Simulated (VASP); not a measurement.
Computed with PBE GGA, VASP's PBE PAW potentials (set 64) (plane waves; VASP).

The input files of a VASP run:

File POSCAR:
```
Mg2Si
1
   -0.0238511583     3.1801544453     3.1801544453
    3.1563032869     0.0000000000     3.1563032869
    3.1801544453     3.1801544453    -0.0238511583
Mg Si
2 1
Direct
  0.2500000000   0.2500000000   0.2500000000
  0.7500000000   0.7500000000   0.7500000000
  1.0000000000   0.0000000000   0.0000000000
```

KPOINTS:
```
K-points
0
Gamma
  8 8 8
0 0 0
```

INCAR:
```
ALGO  =  Normal
EDIFF  =  1E-7
EDIFFG  =  -0.01
ENCUT  =  480
GGA  =  PE
IBRION  =  2
ISIF  =  2
ISMEAR  =  0
LASPH  =  .True.
LCHARG  =  .False.
LREAL  =  .False.
LWAVE  =  .False.
NELM  =  100
NSW  =  30
PREC  =  Accurate
SIGMA  =  0.05
SYSTEM  =  Mg2Si
```

POTCAR, in this order: Mg Si (PBE.64 set). Program: vasp_std.

The run wrote:

**OSZICAR**
```
       N       E                     dE             d eps       ncg     rms          rms(c)
DAV:   1     0.486316106252E+01    0.48632E+01   -0.26845E+03  1520   0.680E+02
DAV:   2    -0.916893759368E+01   -0.14032E+02   -0.13445E+02  2184   0.634E+01
DAV:   3    -0.946523570902E+01   -0.29630E+00   -0.29630E+00  1888   0.104E+01
DAV:   4    -0.946726081044E+01   -0.20251E-02   -0.20251E-02  2440   0.909E-01
DAV:   5    -0.946726314138E+01   -0.23309E-05   -0.23309E-05  1960   0.277E-02    0.349E+00
DAV:   6    -0.897937601141E+01    0.48789E+00   -0.12354E+00  1616   0.461E+00    0.196E+00
DAV:   7    -0.891194671812E+01    0.67429E-01   -0.39258E-01  2000   0.281E+00    0.916E-01
DAV:   8    -0.891172620960E+01    0.22051E-03   -0.10626E-02  1712   0.766E-01    0.233E-01
DAV:   9    -0.891172022976E+01    0.59798E-05   -0.13754E-04  2440   0.877E-02    0.157E-01
DAV:  10    -0.891180114247E+01   -0.80913E-04   -0.18361E-04  1720   0.794E-02    0.587E-02
DAV:  11    -0.891179613250E+01    0.50100E-05   -0.77668E-06  1888   0.148E-02    0.313E-02
DAV:  12    -0.891179475683E+01    0.13757E-05   -0.11521E-05  1632   0.161E-02    0.388E-03
DAV:  13    -0.891179483478E+01   -0.77953E-07   -0.35411E-07  1952   0.387E-03
   1 F= -.89117948E+01 E0= -.89117873E+01  d E =-.891179E+01
       N       E                     dE             d eps       ncg     rms          rms(c)
DAV:   1    -0.891183991268E+01   -0.45156E-04   -0.13306E-04  1648   0.851E-02    0.225E-03
DAV:   2    -0.891184028269E+01   -0.37001E-06   -0.34278E-06  2288   0.131E-02    0.145E-03
DAV:   3    -0.891184030180E+01   -0.19105E-07   -0.62876E-08  1392   0.166E-03
   2 F= -.89118403E+01 E0= -.89118320E+01  d E =-.454670E-04
       N       E                     dE             d eps       ncg     rms          rms(c)
DAV:   1    -0.891188582734E+01   -0.45545E-04   -0.86171E-04  1648   0.217E-01    0.581E-03
DAV:   2    -0.891188828408E+01   -0.24567E-05   -0.22111E-05  2248   0.333E-02    0.373E-03
DAV:   3    -0.891188845574E+01   -0.17166E-06   -0.43338E-07  1864   0.435E-03    0.139E-03
DAV:   4    -0.891188852489E+01   -0.69152E-07   -0.88039E-08  1248   0.232E-03
   3 F= -.89118885E+01 E0= -.89118780E+01  d E =-.936901E-04
```

### OUTCAR
```
------------------------ aborting loop because EDIFF is reached ----------------------------------------
  FORCE on cell =-STRESS in cart. coord.  units (eV):
  Direction    XX          YY          ZZ          XY          YZ          ZX
  --------------------------------------------------------------------------------------
  Total       -0.0025745     -0.0038070     -0.0025745     -0.0000000     -0.0000000      0.2720877
  in kB       -0.0641295     -0.0948291     -0.0641295     -0.0000000     -0.0000000      6.7774956
  external PRESSURE =      -0.0743627 kB  Pullay stress =       0.0000000 kB
  volume of cell :       64.32
      direct lattice vectors                 reciprocal lattice vectors
    -0.023851158  3.180154445  3.180154445    -0.156054658  0.157225068  0.156054658
     3.156303287  0.000000000  3.156303287     0.158413167 -0.157225068  0.158413167
     3.180154445  3.180154445 -0.023851158     0.156054658  0.157225068 -0.156054658
  FREE ENERGIE OF THE ION-ELECTRON SYSTEM (eV)
  ---------------------------------------------------
  free  energy   TOTEN  =        -8.9118885249 eV

  energy  without entropy=       -8.9118675035  energy(sigma->0) =       -8.91187801

 reached required accuracy - stopping structural energy minimisation
```
(Selected blocks of OUTCAR.)

**CONTCAR**
```
Mg2Si
   1.00000000000000
    -0.0238511583000000    3.1801544452999999    3.1801544452999999
     3.1563032869000001    0.0000000000000000    3.1563032869000001
     3.1801544452999999    3.1801544452999999   -0.0238511583000000
  Mg              Si
     2     1
Direct
     0.2506301790529089    0.2493698209470911    0.2506301790529089
     0.7493698209470911    0.7506301790529089    0.7493698209470911
     0.0000000000000000    0.0000000000000000    0.0000000000000000
```

The compound is Mg2Si in the antifluorite structure. This cell was strained or had an atom moved on purpose. Symmetry was kept, so distortions that lower it aren't found.
